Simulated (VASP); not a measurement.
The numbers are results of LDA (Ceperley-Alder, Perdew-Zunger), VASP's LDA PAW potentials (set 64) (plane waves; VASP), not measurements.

A VASP calculation is set up with these files.

KPOINTS:
```
Automatic mesh
0
Gamma
23 23 22
0 0 0
```

**POSCAR**
```
ZrSi2
1
    1.8288480000    -7.3835210000     0.0000000000
    1.8288480000     7.3835210000     0.0000000000
    0.0000000000     0.0000000000     3.6475370000
Zr Si
2 4
Direct
  0.8940900000   0.1059100000   0.7500000000
  0.1059100000   0.8940900000   0.2500000000
  0.4485400000   0.5514600000   0.2500000000
  0.5514600000   0.4485400000   0.7500000000
  0.2502500000   0.7497500000   0.7500000000
  0.7497500000   0.2502500000   0.2500000000
```

### INCAR
```
# general
SYSTEM =ZrSi2
PREC   =Accurate
ENCUT  =300
LREAL  =.FALSE.
LASPH  =.TRUE.

# electronic loop
EDIFF  =1E-6
NELM   =100
ALGO   =Normal
LMAXMIX=4

# smearing
ISMEAR =1
SIGMA  =0.136

# ions
ISIF   =2

# output
LWAVE  =.FALSE.
LCHARG =.FALSE.
```

POTCAR, in this order: Zr_sv Si (LDA.64 set). Program: vasp_std.

Output

File OUTCAR:
```
 ion  position               nearest neighbor table
   1  0.894  0.106  0.750-   3 2.71   3 2.71   3 2.71   3 2.71   5 2.80   5 2.80   6 2.81   6 2.81
                             4 2.96   4 2.96   2 3.62   2 3.62
   2  0.106  0.894  0.250-   4 2.71   4 2.71   4 2.71   4 2.71   6 2.80   6 2.80   5 2.81   5 2.81
                             3 2.96   3 2.96   1 3.62   1 3.62
   3  0.449  0.551  0.250-   4 2.37   4 2.37   1 2.71   1 2.71   1 2.71   1 2.71   2 2.96   2 2.96
  LATTYP: Found a base centered orthorhombic cell.
 ALAT       =     3.6576960000
 B/A-ratio  =     4.0372524124
 C/A-ratio  =     0.9972225685
 Subroutine PRICEL returns:
 Original cell was already a primitive cell.
 Subroutine GETGRP returns: Found  8 space group operations
The static configuration has the point symmetry C_2h.
 The point group associated with its full space group is D_2h.
The dynamic configuration has the point symmetry C_2h.
 Subroutine INISYM returns: Found  8 space group operations
 Subroutine IBZKPT returns following result:
 Found   1728 irreducible k-points:

 Following reciprocal coordinates:
            Coordinates               Weight
  0.000000  0.000000  0.000000      1.000000
  0.043478 -0.000000  0.000000      4.000000
  0.086957 -0.000000  0.000000      4.000000
  0.130435  0.000000  0.000000      4.000000
  0.173913 -0.000000  0.000000      4.000000
  0.217391 -0.000000  0.000000      4.000000
  0.260870  0.000000  0.000000      4.000000
  0.304348  0.000000  0.000000      4.000000
  0.347826 -0.000000  0.000000      4.000000
  0.391304 -0.000000  0.000000      4.000000
  0.434783 -0.000000  0.000000      4.000000
  0.478261 -0.000000  0.000000      4.000000
  0.043478  0.043478  0.000000      2.000000
  0.086957  0.043478  0.000000      4.000000
  0.130435  0.043478  0.000000      4.000000
  0.173913  0.043478  0.000000      4.000000
  0.217391  0.043478  0.000000      4.000000
  0.260870  0.043478  0.000000      4.000000
  0.304348  0.043478  0.000000      4.000000
  0.347826  0.043478  0.000000      4.000000
  0.391304  0.043478  0.000000      4.000000
  0.434783  0.043478  0.000000      4.000000
  0.478261  0.043478  0.000000      4.000000
 -0.478261  0.043478  0.000000      4.000000
 -0.434783  0.043478  0.000000      4.000000
 -0.391304  0.043478  0.000000      4.000000
 -0.347826  0.043478  0.000000      4.000000
 -0.304348  0.043478  0.000000      4.000000
 -0.260870  0.043478  0.000000      4.000000
 -0.217391  0.043478  0.000000      4.000000
 -0.173913  0.043478  0.000000      4.000000
 -0.130435  0.043478  0.000000      4.000000
 -0.086957  0.043478  0.000000      4.000000
 -0.043478  0.043478  0.000000      2.000000
  0.086957  0.086957  0.000000      2.000000
  0.130435  0.086957  0.000000      4.000000
  0.173913  0.086957  0.000000      4.000000
  0.217391  0.086957  0.000000      4.000000
  0.260870  0.086957  0.000000      4.000000
  0.304348  0.086957  0.000000      4.000000
   k-points           NKPTS =   1728   k-points in BZ     NKDIM =   1728   number of bands    NBANDS=     24
   number of dos      NEDOS =    301   number of ions     NIONS =      6
   total plane-waves  NPLWV =  55296
   dimension x,y,z NGX =    48 NGY =   48 NGZ =   24
   dimension x,y,z NGXF=    96 NGYF=   96 NGZF=   48
   ions per type =               2   4
   PREC   = accura    normal or accurate (medium, high low for compatibility)
   ISTART =      0    job   : 0-new  1-cont  2-samecut
   ICHARG =      2    charge: 1-file 2-atom 10-const
   ISPIN  =      1    spin polarized calculation?
   LNONCOLLINEAR =      F non collinear calculations
   LSORBIT =      F    spin-orbit coupling
   INIWAV =      1    electr: 0-lowe 1-rand  2-diag
...
```

File OSZICAR:
```
       N       E                     dE             d eps       ncg     rms          rms(c)
DAV:   1     0.186079800669E+03    0.18608E+03   -0.15005E+04 85416   0.103E+03
DAV:   2    -0.311571179412E+02   -0.21724E+03   -0.21487E+03 99664   0.297E+02
DAV:   3    -0.480443169317E+02   -0.16887E+02   -0.16773E+02155792   0.605E+01
DAV:   4    -0.485660625088E+02   -0.52175E+00   -0.52127E+00104912   0.116E+01
DAV:   5    -0.485866053498E+02   -0.20543E-01   -0.20542E-01135336   0.184E+00    0.246E+01
DAV:   6    -0.470441336273E+02    0.15425E+01   -0.65985E+00103504   0.128E+01    0.102E+01
DAV:   7    -0.469616344489E+02    0.82499E-01   -0.66223E-01134456   0.385E+00    0.315E+00
DAV:   8    -0.469445320888E+02    0.17102E-01   -0.73871E-02104328   0.154E+00    0.705E-01
DAV:   9    -0.469439615585E+02    0.57053E-03   -0.58060E-03124952   0.476E-01    0.223E-01
DAV:  10    -0.469438792335E+02    0.82325E-04   -0.61024E-04109976   0.151E-01    0.850E-02
DAV:  11    -0.469438677303E+02    0.11503E-04   -0.11627E-04122976   0.832E-02    0.165E-02
DAV:  12    -0.469438668563E+02    0.87400E-06   -0.84036E-06109416   0.205E-02
   1 F= -.46943867E+02 E0= -.46943905E+02  d E =0.114986E-03
```

OUTCAR:
```
------------------------ aborting loop because EDIFF is reached ----------------------------------------
  FORCE on cell =-STRESS in cart. coord.  units (eV):
  Direction    XX          YY          ZZ          XY          YZ          ZX
  --------------------------------------------------------------------------------------
  Total       -1.7685103     -2.1451420     -1.5342300      0.0000000     -0.0000000      0.0000000
  in kB      -28.7638727    -34.8895855    -24.9534290      0.0000000     -0.0000000      0.0000000
  external PRESSURE =     -29.5356291 kB  Pullay stress =       0.0000000 kB
  volume of cell :       98.51
      direct lattice vectors                 reciprocal lattice vectors
     1.828848000 -7.383521000  0.000000000     0.273396149 -0.067718369  0.000000000
     1.828848000  7.383521000  0.000000000     0.273396149  0.067718369  0.000000000
     0.000000000  0.000000000  3.647537000     0.000000000  0.000000000  0.274157603
 POSITION                                       TOTAL-FORCE (eV/Angst)
 -----------------------------------------------------------------------------------
      1.82885     -5.81954      2.73565         0.000000     -0.081985     -0.000000
      1.82885      5.81954      0.91188         0.000000      0.081985     -0.000000
      1.82885      0.75991      0.91188         0.000000      0.219974      0.000000
      1.82885     -0.75991      2.73565         0.000000     -0.219974      0.000000
      1.82885      3.68807      2.73565         0.000000      0.015154     -0.000000
      1.82885     -3.68807      0.91188         0.000000     -0.015154      0.000000
 -----------------------------------------------------------------------------------
    total drift:                                0.000000     -0.000000      0.000000
  FREE ENERGIE OF THE ION-ELECTRON SYSTEM (eV)
  ---------------------------------------------------
  free  energy   TOTEN  =       -46.9438668563 eV

  energy  without entropy=      -46.9439818420  energy(sigma->0) =      -46.94390518
```
(Selected blocks of OUTCAR.)

At this cut-off the stress carries a Pulay error, which pulls relaxed volumes low.

The structure comes from a computed database's ZrSi2 entry (orthorhombic, Cmcm). The cell was not relaxed at this level. The run is one of a series of settings (KPOINTS 23×23×22 Γ-centred mesh against the base run), some of them coarse on purpose.
